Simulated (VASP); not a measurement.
**MoC (relaxed from the NiAs type structure, space group P6_3/mmc): computed properties**

Method: PBE GGA, VASP's PBE PAW potentials (set 64) (plane waves; VASP).

For MoC, the space group is P6_3/mmc (194) and the cell comes out as a = b = 2.914 Å, c = 5.722 Å, α = β = 90.00°, γ = 120.00°. The volume per atom is 10.52 Å³/atom and the band gap (over mesh and band path) is none (metal, semimetal or under 0.01 eV). The density is 8.52 g/cm³.

```cif
data_C2Mo2
_chemical_formula_sum 'Mo2 C2'
_space_group_name_H-M_alt 'P 1'
_space_group_IT_number 1
_cell_length_a 2.91406
_cell_length_b 2.91406
_cell_length_c 5.72240
_cell_angle_alpha 90.000
_cell_angle_beta 90.000
_cell_angle_gamma 120.000
loop_
_space_group_symop_operation_xyz
  'x, y, z'
loop_
_atom_site_label
_atom_site_type_symbol
_atom_site_fract_x
_atom_site_fract_y
_atom_site_fract_z
_atom_site_occupancy
Mo1 Mo 0.00000 0.00000 0.00000 1
Mo2 Mo 0.00000 0.00000 0.50000 1
C1 C 0.33333 0.66667 0.25000 1
C2 C 0.66667 0.33333 0.75000 1
```

The structure was generated: MoC was put into the NiAs type type (P6_3/mmc), which need not be its known phase. It was relaxed first, which changed the volume by -29 %. Symmetry was kept, so distortions that lower it aren't found.
